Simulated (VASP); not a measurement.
# TiSi5 in VASP: further runs, part 4 of 4

VASP 6.6.1. The steps go on from the part before.

### 5 Single point, PBE

The input, INCAR:

```
PREC = Accurate
ENCUT = 400
EDIFF = 1E-6
ISMEAR = -1
SIGMA = 0.0862
LREAL = Auto
LASPH = T
NELM = 120
ALGO = Normal
ISIF = 2
LWAVE = F
LCHARG = F
GGA = PE
ISYM = -1
NBANDS = 82
GGA_COMPAT = F
```

The input, KPOINTS:

```
explicit points
1
Reciprocal
  0.25000000   0.25000000   0.25000000 1
```

The input, POSCAR:

```
TiSi5
1.0
    7.3792880000     -0.0073480000     -0.0270630000
   -0.0073480000      7.1740870000     -0.0200730000
   -0.0270630000     -0.0200730000      7.3139990000
Si Ti
20 4
Direct
    0.9278329846      0.7824056385      0.0506851549
    0.5974996800      0.5643761830      0.2284367084
    0.1198813210      0.7522007868      0.3945099356
    0.9617517726      0.1532031222     -0.0028607969
    0.7768293736      0.1429787011      0.2800527242
    0.4230089824      0.7717936727      0.5810134930
    0.5949292173      0.7479875087      0.8726608963
    0.1434941170      0.4800112014      0.0389939411
    0.5912085097      0.4881794971      0.6345829556
    0.4954002576      0.1084349119      0.4682554142
    0.1226189372      0.0578133249      0.4856682265
    0.3033895103      0.3476633047      0.7233840579
    0.3467726179      0.7434618526      0.1164711968
    0.9047356724      0.4501151617      0.3039073458
    0.4668790479      0.2444506204      0.1545553951
    0.9350126045      0.9524860056      0.7249538177
    0.8667521557      0.6484271882      0.5861190017
    0.7404257677      0.8266270691      0.3259035211
    0.2543854505      1.0688066188      0.9040723944
    0.6407556217      0.1452247199      0.7530266090
    0.3139809629      0.4750572749      0.3794195339
    0.7860441130      0.4523562126      0.9587989906
    0.1449033395      0.6956010182      0.7845101316
    0.9273016742      0.3053178517      0.6408617516
```

Potentials or basis: VASP PAW PBE potentials, release 64 (Si, Ti_sv).

On the command line:

```console
> cat potpaw_PBE.64/Si/POTCAR potpaw_PBE.64/Ti_sv/POTCAR > POTCAR
> mpirun -np 1 vasp_std > vasp.out
```

OUTCAR:

```text
PREC = Accurate
   ENCUT = 400
   EDIFF = 1E-6
   ISMEAR = -1
   LREAL = Auto
   LASPH = T
   NELM = 120
   ISIF = 2
   GGA = PE
   ISYM = -1

 ion  position               nearest neighbor table
   1  0.928  0.782  0.051-  18 2.47  23 2.60  22 2.67  16 2.68   8 2.69   4 2.70   7 2.78   3 2.89
                            14 3.03  13 3.14
   2  0.597  0.564  0.228-  18 2.26  13 2.40  21 2.46  14 2.47  15 2.54  22 2.55   7 2.92   9 3.02

   3  0.120  0.752  0.395-  11 2.29  21 2.46  17 2.46   6 2.61  13 2.64  14 2.76   1 2.89  23 2.89
[... 280 lines left out ...]
  Total        3.1132309      5.4653673     -4.5987154     -2.0287156      5.7457050     -6.9570218
  in kB       12.8823651     22.6153660    -19.0292118     -8.3947049     23.7753867    -28.7877437
  external PRESSURE =       5.4895064 kB  Pullay stress =       0.0000000 kB

 VOLUME and BASIS-vectors are now :
 -----------------------------------------------------------------------------
  energy-cutoff  :      400.00
  volume of cell :      387.19
      direct lattice vectors                 reciprocal lattice vectors
     7.379288000 -0.007348000 -0.027063000     0.135516409  0.000140206  0.000501818
    -0.007348000  7.174087000 -0.020073000     0.000140206  0.139391775  0.000383074
    -0.027063000 -0.020073000  7.313999000     0.000501818  0.000383074  0.136727018

 POSITION                                       TOTAL-FORCE (eV/Angst)
 -----------------------------------------------------------------------------------
      6.83963      5.60521      0.32990        -0.332452      0.468865      0.117527
      4.39879      4.03991      1.64329        -0.893010     -1.015596     -0.674711
      0.86843      5.38755      2.86710        -0.275942      0.165983     -1.110484
      7.06893      1.07201      7.26397         0.142074      0.166081      0.043291
      5.72382      1.01441      2.02441         0.023940      0.708992     -0.125915
      3.10011      5.52214      4.22259        -0.231253      0.624413     -0.407842
[... 16 lines left out ...]
      1.04294      4.97349      5.72002         1.344238     -0.008807     -0.926890
      6.82324      2.17070      4.65604         0.825617      0.048442     -1.085556
 -----------------------------------------------------------------------------------
    total drift:                               -0.000966      0.004038     -0.000733

  FREE ENERGIE OF THE ION-ELECTRON SYSTEM (eV)
  ---------------------------------------------------
  free  energy   TOTEN  =      -135.6670333198 eV

  energy  without entropy=     -135.3942545786  energy(sigma->0) =     -135.53064395
```

It took 40 s on 1 thread of Intel Xeon 6975P-C (Granite Rapids), shared host; peak memory 0.3 GiB.

What came out:

```yaml
Free_energy: -135.6670 eV
Pressure: 0.5 GPa
Largest_force: 1.633 eV/Å
```

Forces on the atoms (eV/Å):
```
Si  -0.332  0.469  0.118
Si  -0.893 -1.016 -0.675
Si  -0.276  0.166 -1.110
Si   0.142  0.166  0.043
Si   0.024  0.709 -0.126
Si  -0.231  0.624 -0.408
Si  -0.161  0.290  0.653
Si   0.456 -1.418  0.529
Si   0.028 -0.932  0.525
Si  -1.041  0.114 -0.917
Si   0.982  1.165 -0.093
Si  -0.813 -0.002  0.612
Si  -0.825  0.497 -0.197
Si   1.358 -0.001  0.305
Si   0.352 -0.691 -0.633
Si  -0.734  0.816  0.950
Si  -0.290  0.130 -0.279
Si   0.953  0.511  0.628
Si   0.642 -0.205  0.312
Si  -0.101 -0.486  1.472
Ti  -0.818 -0.622  0.744
Ti  -0.592 -0.323 -0.440
Ti   1.344 -0.009 -0.927
Ti   0.826  0.048 -1.086
```

Levels at points of the mesh, in eV from the Fermi level:
```
           k point  band 62  band 63  band 64  band 65  band 66  band 67
(0.25, 0.25, 0.25)    -0.45    -0.26    -0.09     0.10     0.26     0.43
```

Caveat: the atoms stand as in a frame of molecular dynamics.

### 6 Single point, PBE

The input, INCAR:

```
SYSTEM = TiSi5
PREC = Accurate
ENCUT = 400
EDIFF = 1E-6
ISMEAR = -1
SIGMA = 0.0862
LREAL = Auto
LASPH = .TRUE.
NELM = 120
ALGO = Normal
ISIF = 2
LWAVE = .FALSE.
LCHARG = .FALSE.
GGA = PE
NBANDS = 82
ISYM = -1
GGA_COMPAT = .FALSE.
```

KPOINTS is that of step 5.

The input, POSCAR:

```
TiSi5
1.0
    7.3792880000     -0.0073480000     -0.0270630000
   -0.0073480000      7.1740870000     -0.0200730000
   -0.0270630000     -0.0200730000      7.3139990000
Si Ti
20 4
Direct
    0.9096524070      0.8340697333      0.0113936582
    0.5368924647      0.5791617803      0.1980726871
    0.1255413095      0.8075115172      0.4404125162
    0.9952204146      0.1540788469     -0.0368070224
    0.8435672401      0.1784437781      0.2849428011
    0.4717210830      0.7900356940      0.5487767464
    0.5988002345      0.7483867994      0.8802881569
    0.1361778088      0.4279932709      0.0243275244
    0.5823523919      0.4686824921      0.6499700187
    0.5602565013      0.1052206441      0.4465844630
    0.2105002900      0.1231869776      0.4703501466
    0.3108463157      0.3211598982      0.7547427989
    0.2566373511      0.7277668391      0.1477033071
    0.9383869910      0.5005102539      0.3043310929
    0.5142652304      0.2165753762      0.1432157534
    0.9879634233      0.9776918733      0.6540130048
    0.8552369099      0.6745196543      0.6061078091
    0.7332073110      0.8427117218      0.2671051147
    0.3505231456      0.9712292333      0.9536876738
    0.6766726156      0.1347874634      0.7914013086
    0.2986062275      0.4807994226      0.4218466898
    0.7650019409      0.4416598167      0.9856381830
    0.1774523425      0.6849297055      0.7856511857
    0.9459163266      0.3330660965      0.6294803936
```

Potentials or basis: VASP PAW PBE potentials, release 64 (Si, Ti_sv).

On the command line:

```console
> cat potpaw_PBE.64/Si/POTCAR potpaw_PBE.64/Ti_sv/POTCAR > POTCAR
> mpirun -np 1 vasp_std > vasp.out
```

Wall time 39 s (1 thread of Intel Xeon 6975P-C (Granite Rapids), shared host); peak memory 0.3 GiB.

Results (log left out):

| Quantity | Value |
| --- | --- |
| Free energy | -135.8928 eV |
| Pressure | -1.5 GPa |
| Largest force | 3.034 eV/Å |

Forces on the atoms (eV/Å):
```
Si   0.670 -0.348 -1.221
Si   0.257 -0.263  0.261
Si   1.583 -1.339 -1.688
Si  -0.346 -1.174 -0.098
Si   0.062  0.185 -0.203
Si  -0.182 -0.479  0.388
Si  -0.704  0.253  0.129
Si   1.103  0.738  0.274
Si   0.316 -0.404  0.103
Si  -0.462  0.628  0.627
Si   0.160  0.944 -0.129
Si  -0.323 -0.361 -0.052
Si  -0.516 -0.024  0.067
Si  -0.159  0.589  0.561
Si  -0.155  0.650 -0.122
Si  -0.925  0.908  2.743
Si  -0.818 -0.009 -0.256
Si   0.355 -0.433  0.917
Si   0.060  0.567 -0.586
Si  -0.192 -0.326  0.161
Ti  -0.080  0.135 -0.600
Ti   0.347 -0.410 -0.542
Ti  -0.486  0.440 -0.139
Ti   0.436 -0.470 -0.594
```

Stress tensor (GPa, compression positive):
```
-1.75  1.49 -2.77
 1.49 -1.06  1.87
-2.77  1.87 -1.68
```

Levels at points of the mesh, in eV from the Fermi level:
```tsv
k point	band 61	band 62	band 63	band 64	band 65	band 66	band 67	band 68
(0.25, 0.25, 0.25)	-0.48	-0.35	-0.29	-0.07	0.12	0.16	0.39	0.62
```

Caveat: the atoms stand as in a frame of molecular dynamics.

### 7 Summary

```csv
task,cell,cutoff (eV),smearing,mended,pressure (GPa),largest force (eV/Å)
molecular dynamics,"as given, atomic positions A",520,fermi-dirac 0.05 eV,-,-,-
molecular dynamics,"as given, atomic positions B",520,fermi-dirac 0.0862 eV,-,-,-
single point,"as given, atomic positions C",400,fermi-dirac 0.0862 eV,yes,0.2,2.38
single point,"as given, atomic positions D",400,fermi-dirac 0.0862 eV,yes,0.5,1.63
single point,"as given, atomic positions A",400,fermi-dirac 0.0862 eV,yes,-1.5,3.03
```

Alike in all rows: level PBE; potentials or basis VASP PAW PBE potentials, release 64 (Si, Ti_sv); no spin polarisation; k mesh 1 × 1 × 1, shifted.

Caveats: some runs use coarse meshes; the atoms stand as in a frame of molecular dynamics (at least some runs).

Absolute energies hang on the potentials; compare differences alone.
